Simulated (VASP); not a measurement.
Output of a VASP run:

OSZICAR:
```
       N       E                     dE             d eps       ncg     rms          rms(c)
DAV:   1     0.348204534265E+03    0.34820E+03   -0.19652E+04  6724   0.259E+03
DAV:   2     0.126343068325E+02   -0.33557E+03   -0.32635E+03  6512   0.435E+02
DAV:   3    -0.192710866224E+02   -0.31905E+02   -0.30633E+02  8116   0.174E+02
DAV:   4    -0.202440452502E+02   -0.97296E+00   -0.96388E+00  9248   0.341E+01
DAV:   5    -0.202550560637E+02   -0.11011E-01   -0.11004E-01  9582   0.300E+00    0.175E+01
DAV:   6    -0.184068938045E+02    0.18482E+01   -0.32929E+01  7378   0.131E+02    0.805E+00
DAV:   7    -0.170278033246E+02    0.13791E+01   -0.84696E+00  7930   0.963E+01    0.521E+00
DAV:   8    -0.170261645213E+02    0.16388E-02   -0.58595E-01  9038   0.921E+00    0.349E+00
DAV:   9    -0.170320997024E+02   -0.59352E-02   -0.40126E-01 10542   0.206E+01    0.187E+00
DAV:  10    -0.170013105474E+02    0.30789E-01   -0.99646E-02  9688   0.142E+01    0.107E+00
DAV:  11    -0.169934454468E+02    0.78651E-02   -0.64804E-02 10040   0.567E+00    0.302E-01
DAV:  12    -0.169935504899E+02   -0.10504E-03   -0.51283E-03  9820   0.120E+00    0.917E-02
DAV:  13    -0.169934959603E+02    0.54530E-04   -0.34846E-04 10288   0.559E-01    0.321E-02
DAV:  14    -0.169934872691E+02    0.86912E-05   -0.53872E-05  9632   0.171E-01    0.159E-02
DAV:  15    -0.169934860445E+02    0.12247E-05   -0.17907E-05 10234   0.797E-02    0.654E-03
DAV:  16    -0.169934858911E+02    0.15336E-06   -0.21596E-06  9744   0.354E-02    0.120E-03
DAV:  17    -0.169934858705E+02    0.20674E-07   -0.66550E-08  3680   0.495E-03
   1 F= -.16993486E+02 E0= -.16992652E+02  d E =-.250144E-02
```

File OUTCAR:
```
------------------------ aborting loop because EDIFF is reached ----------------------------------------
  FORCE on cell =-STRESS in cart. coord.  units (eV):
  Direction    XX          YY          ZZ          XY          YZ          ZX
  --------------------------------------------------------------------------------------
  Total        0.2727657      0.2084759      0.3331639      0.0000000      0.0000000      0.0000000
  in kB        8.5319929      6.5210367     10.4212229      0.0000000      0.0000000      0.0000000
  external PRESSURE =       8.4914175 kB  Pullay stress =       0.0000000 kB
  volume of cell :       51.22
      direct lattice vectors                 reciprocal lattice vectors
     3.713783901  0.000000000  0.000000000     0.269267148  0.000000000  0.000000000
     0.000000000  3.713783901  0.000000000     0.000000000  0.269267148  0.000000000
     0.000000000  0.000000000  3.713783901     0.000000000  0.000000000  0.269267148
 POSITION                                       TOTAL-FORCE (eV/Angst)
 -----------------------------------------------------------------------------------
      0.00000      1.85689      1.85689        -0.233885      0.000000      0.000000
      1.75689      0.00000      1.85689         0.754487      0.000000      0.000000
      1.85689      1.85689      0.00000         0.030315      0.000000      0.000000
      0.00000      0.00000      0.00000        -0.550918      0.000000      0.000000
 -----------------------------------------------------------------------------------
    total drift:                               -0.000105      0.000000      0.000001
  FREE ENERGIE OF THE ION-ELECTRON SYSTEM (eV)
  ---------------------------------------------------
  free  energy   TOTEN  =       -16.9934858705 eV

  energy  without entropy=      -16.9909844275  energy(sigma->0) =      -16.99265206
```
(Selected blocks of OUTCAR.)

File POSCAR:
```
Cu3Au
1
    3.7137839011     0.0000000000     0.0000000000
    0.0000000000     3.7137839011    -0.0000000000
    0.0000000000    -0.0000000000     3.7137839011
Cu Au
3 1
Direct
  0.0000000000   0.5000000000   0.5000000000
  0.4730732852   0.0000000000   0.5000000000
  0.5000000000   0.5000000000   0.0000000000
  0.0000000000   0.0000000000   0.0000000000
```

Q: Reconstruct the remaining input files.

A: Several could match; the one computed here: the input of the run itself, PBEsol GGA, plane waves, VASP's PBE PAW potentials (set 64).

File KPOINTS:
```
Automatic mesh
0
Gamma
8 8 8
0 0 0
```

**INCAR**
```
SYSTEM = Cu3Au
PREC = Accurate
ENCUT = 480
EDIFF = 1E-7
NELM = 100
ALGO = Normal
LREAL = .FALSE.
LASPH = .TRUE.
ISMEAR = 1
SIGMA = 0.1
GGA = PS
LMAXMIX = 6
LWAVE = .FALSE.
LCHARG = .FALSE.
ISIF = 2
```

POTCAR, in this order: Cu Au (PBE.64 set). Program: vasp_std.

The compound is Cu3Au in the L1_2 structure. This cell was strained or had an atom moved on purpose.
